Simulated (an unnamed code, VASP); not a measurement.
## Two plane-wave programs on BaCaSnH

Contents of POSCAR:

```
BaCaSnH
1.0
    2.4036610000      4.1632570000      0.0000000000
   -2.4036610000      4.1632570000      0.0000000000
    0.0000000000      0.0000000000      5.4461120000
H Sn Ba Ca
1 1 1 1
Direct
    0.6667000000      0.6666000000      0.9640000000
    0.3333000000      0.3334000000      0.4465000000
    0.6667000000      0.6666000000      0.6164000000
    0.0000000000      0.0000000000      0.0000000000
```

Contents of INCAR.step1:

```
  PREC = Accurate
  ENCUT = 520
  EDIFF = 1E-5
  ISMEAR = -1
  SIGMA = 0.1
  LREAL = False
  LASPH = True
  NELM = 80
  ALGO = Normal
  ISIF = 2
  LWAVE = True
  LCHARG = False
  NBANDS = 26
  GGA = PE
```

Contents of INCAR.step2:

```
  PREC = Accurate
  ENCUT = 520
  EDIFF = 1E-6
  ISMEAR = -1
  SIGMA = 0.1
  LREAL = False
  LASPH = True
  NELM = 80
  ALGO = Normal
  ISIF = 2
  LWAVE = False
  LCHARG = False
  GGA = PE
  LHFCALC = True
  AEXX = 0.25
  PRECFOCK = Normal
  HFRCUT = -1
  NBANDS = 26
  ISTART = 1
```

The input KPOINTS:

```
regular mesh
0
Gamma
  3 3 2
```

Input for the unnamed code:

```yaml
crystal:
  lattice:
    - [2.403661, 4.163257, 0.0]
    - [-2.403661, 4.163257, 0.0]
    - [0.0, 0.0, 5.446112]
  atoms:
    - { symbol: H, position: [0.6667, 0.6666, 0.964] }
    - { symbol: Sn, position: [0.3333, 0.3334, 0.4465] }
    - { symbol: Ba, position: [0.6667, 0.6666, 0.6164] }
    - { symbol: Ca, position: [0.0, 0.0, 0.0] }
  symmetry: { tolerance: 0.0003 }
kpoints:
  mp_grid: { grid: [3, 3, 2], shift: [0, 0, 0] }
magnetization:
  spin_polarized: false
scf:
  occupations: { method: fermi_dirac }
hamiltonian:
  pseudopotentials: { kind: paw }
  xc: pbe0
basis:
  ecutwfc: 420
  fft_grid_basis: typed
output:
  forces: true
  stress: true
  eigenvalues: true
  bader: true
  populations: true
  elf: true
  write_potential: true
  volumetric_format: npy
  dos:
    e_range: [-12, 8]
    de: 0.05
    projected: { site_lists: { Ba: [Ba], Ca: [Ca], H: [H], Sn: [Sn] } }
    method: { smearing: { sigma: 0.1, scheme: gaussian } }
```

The cell was built by a generator and needn't be a form met in nature.

Alike in both runs: task single point; functional PBE0; k mesh 3 × 3 × 2; no spin polarisation.

```csv
,VASP,unnamed code
version,VASP 6.6.1,unnamed code
potentials or method,"VASP PAW PBE potentials, release 64 (H, Sn_d, Ba_sv, Ca_sv)",PAW plane waves
plane-wave cutoff (eV),520,420
occupations,"fermi-dirac, width 0.1 eV",fermi-dirac
valence electrons in the cell,35,35
```

VASP gave:

- pressure (GPa): 10.9
- largest component of the traceless stress (GPa): 2.18
- rms of the force components (eV/Å): 1.819

What did the unnamed code give for the same quantities?

Pressure (GPa): 10.9; largest component of the traceless stress (GPa): 2.53; rms of the force components (eV/Å): 1.733.

Atom by atom the forces differ by 0.089 eV/Å (rms over components). The unnamed code warned: «filled_band_counts_differ_across_k_points».

Caveats: the k mesh is coarse (spacing up to 0.58 Å⁻¹), so the values aren't converged, least of all with exact exchange; the PAW data sets were made with another functional, which shifts forces and pressure a little (VASP). The runs have no spin-orbit coupling, so splittings on Ba are missing.
